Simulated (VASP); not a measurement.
Calculation: PBE GGA, VASP's PBE PAW potentials (set 64) (plane waves; VASP).

The input files of a VASP run:

**INCAR**
```
IBRION = 2   # conjugate gradients
LCHARG = .FALSE.
SIGMA = 0.05
ISIF = 4
LREAL = .FALSE.   # projection in real space or not
EDIFFG = -0.01
LWAVE = .FALSE.
SYSTEM = Mg3Sb2
PREC = Accurate
ISMEAR = 0   # Gaussian
GGA = PE   # PBE
ALGO = Normal   # blocked Davidson
LMAXMIX = 4
EDIFF = 1E-7
NELM = 100   # most electronic steps
NSW = 30
LASPH = .TRUE.   # aspherical one-centre terms
ENCUT = 520   # plane-wave cut-off (eV)
```

KPOINTS:
```
Automatic mesh
0
Gamma
6 6 3
0 0 0
```

POSCAR:
```
Mg3Sb2
1.0
  2.2984485968  -3.9810299109   0.0000000000
  2.2984485968   3.9810299109   0.0000000000
  0.0000000000   0.0000000000   7.2717990372
Mg Sb
3 2
Direct
  0.0000000000   0.0000000000   0.0000000000
  0.3333330000   0.6666670000   0.6325340318
  0.6666670000   0.3333330000   0.3674659682
  0.3333330000   0.6666670000   0.2253953250
  0.6666670000   0.3333330000   0.7746046750
```

POTCAR, in this order: Mg Sb (PBE.64 set). Program: vasp_std.

The resulting files:

File OSZICAR:
```
       N       E                     dE             d eps       ncg     rms          rms(c)
DAV:   1     0.482451528607E+02    0.48245E+02   -0.52075E+03   408   0.101E+03
DAV:   2    -0.112509573374E+02   -0.59496E+02   -0.54354E+02   520   0.135E+02
DAV:   3    -0.151518335015E+02   -0.39009E+01   -0.38381E+01   524   0.372E+01
DAV:   4    -0.152199426038E+02   -0.68109E-01   -0.67980E-01   476   0.553E+00
DAV:   5    -0.152210370585E+02   -0.10945E-02   -0.10944E-02   496   0.847E-01    0.436E+00
DAV:   6    -0.147222744100E+02    0.49876E+00   -0.69770E-01   456   0.386E+00    0.268E+00
DAV:   7    -0.146187631549E+02    0.10351E+00   -0.47570E-01   496   0.331E+00    0.103E+00
DAV:   8    -0.146180033908E+02    0.75976E-03   -0.22140E-02   460   0.941E-01    0.484E-02
DAV:   9    -0.146179968844E+02    0.65064E-05   -0.61833E-04   488   0.188E-01    0.300E-02
DAV:  10    -0.146180574846E+02   -0.60600E-04   -0.10191E-04   448   0.664E-02    0.105E-02
DAV:  11    -0.146180700317E+02   -0.12547E-04   -0.19528E-05   456   0.279E-02    0.640E-03
DAV:  12    -0.146180709895E+02   -0.95782E-06   -0.43066E-06   500   0.116E-02    0.306E-03
DAV:  13    -0.146180711197E+02   -0.13018E-06   -0.55081E-07   440   0.450E-03    0.425E-04
DAV:  14    -0.146180710708E+02    0.48824E-07   -0.84359E-08   336   0.173E-03
   1 F= -.14618071E+02 E0= -.14618054E+02  d E =-.146181E+02
       N       E                     dE             d eps       ncg     rms          rms(c)
DAV:   1    -0.146180960312E+02   -0.24912E-04   -0.25738E-04   428   0.103E-01    0.325E-03
DAV:   2    -0.146180970002E+02   -0.96904E-06   -0.12931E-05   480   0.231E-02    0.138E-03
DAV:   3    -0.146180969472E+02    0.53071E-07   -0.45034E-07   488   0.467E-03
   2 F= -.14618097E+02 E0= -.14618081E+02  d E =-.258763E-04
```

### OUTCAR
```
------------------------ aborting loop because EDIFF is reached ----------------------------------------
  FORCE on cell =-STRESS in cart. coord.  units (eV):
  Direction    XX          YY          ZZ          XY          YZ          ZX
  --------------------------------------------------------------------------------------
  Total       -0.0013817     -0.0013817      0.0139265      0.0000000     -0.0000000      0.0000000
  in kB       -0.0166346     -0.0166346      0.1676684      0.0000000     -0.0000000      0.0000000
  external PRESSURE =       0.0447997 kB  Pullay stress =       0.0000000 kB
  volume of cell :      133.08
      direct lattice vectors                 reciprocal lattice vectors
     2.298348370 -3.980856313 -0.000000000     0.217547525 -0.125601117 -0.000000000
     2.298348370  3.980856313  0.000000000     0.217547525  0.125601117  0.000000000
     0.000000000 -0.000000000  7.272433272     0.000000000 -0.000000000  0.137505559
 POSITION                                       TOTAL-FORCE (eV/Angst)
 -----------------------------------------------------------------------------------
      2.29835     -3.98086     -0.00000        -0.000000     -0.000000      0.000000
      2.29835      1.32695      4.59951        -0.000000      0.000000     -0.009175
      2.29835     -1.32695      2.67292        -0.000000     -0.000000      0.009175
      2.29835      1.32695      1.63975         0.000000      0.000000      0.008272
      2.29835     -1.32695      5.63268         0.000000     -0.000000     -0.008272
 -----------------------------------------------------------------------------------
    total drift:                               -0.000000     -0.000000      0.000000
  FREE ENERGIE OF THE ION-ELECTRON SYSTEM (eV)
  ---------------------------------------------------
  free  energy   TOTEN  =       -14.6180969472 eV

  energy  without entropy=      -14.6180656312  energy(sigma->0) =      -14.61808129

 reached required accuracy - stopping structural energy minimisation
```
(Selected blocks of OUTCAR.)

File CONTCAR:
```
Mg3Sb2
   1.00000000000000
     2.2983483697894096   -3.9808563126077754   -0.0000000000000000
     2.2983483697894096    3.9808563126077754    0.0000000000000000
     0.0000000000000000   -0.0000000000000000    7.2724332722900842
  Mg              Sb
     3     2
Direct
     1.0000000000000000    0.0000000000000000    0.0000000000000000
     0.3333330000000032    0.6666669999999968    0.6324582229069843
     0.6666669999999968    0.3333330000000032    0.3675417770930158
     0.3333330000000032    0.6666669999999968    0.2254752005364238
     0.6666669999999968    0.3333330000000032    0.7745247994635761
```

File OUTCAR:
```
 val. band max:        4.3596372854   @ k =   0.0000   0.0000   0.0000

 cond. band min:       4.5524285541   @ k =   0.5000   0.0000   0.3333


 Fermi energy:         4.4450957511

 k-point     1 :       0.0000    0.0000    0.0000
  band No.  band energies     occupation
      1      -5.8784      2.00000
      2      -4.6583      2.00000
      3      -0.5131      2.00000
      4       3.2712      2.00000
      5       3.2712      2.00000
      6       3.9632      2.00000
      7       3.9632      2.00000
      8       4.3596      1.98436
      9       5.3610      0.00000
     10       5.5284      0.00000
     11       7.3769      0.00000
     12       7.3769      0.00000

 k-point     2 :       0.1667    0.0000    0.0000
  band No.  band energies     occupation
      1      -5.6933      2.00000
      2      -4.5545      2.00000
      3      -0.2775      2.00000
      4       1.8892      2.00000
      5       2.6691      2.00000
      6       2.8287      2.00000
      7       3.9162      2.00000
      8       4.0843      2.00000
      9       5.9667      0.00000
     10       6.4771      0.00000
     11       7.2372      0.00000
     12       7.6848      0.00000

 k-point     3 :       0.3333    0.0000    0.0000
  band No.  band energies     occupation
      1      -5.2081      2.00000
      2      -4.3750      2.00000
      3       0.2396      2.00000
      4       0.4992      2.00000
      5       1.2456      2.00000
      6       2.2867      2.00000
      7       3.1138      2.00000
      8       3.6248      2.00000
      9       5.0311      0.00000
     10       6.4327      0.00000
     11       6.7852      0.00000
     12       7.3379      0.00000

 k-point     4 :       0.5000    0.0000    0.0000
  band No.  band energies     occupation
      1      -4.8050      2.00000
      2      -4.3921      2.00000
      3      -0.2711      2.00000
      4       0.6263      2.00000
      5       1.1463      2.00000
      6       2.0822      2.00000
...
```

Unless said otherwise, spin-orbit coupling is left out, though it shifts the bands of the heavy elements here.

The compound is Mg3Sb2 in the a-la2o3 structure. This run relaxes it. Symmetry was kept, so distortions that lower it aren't found.
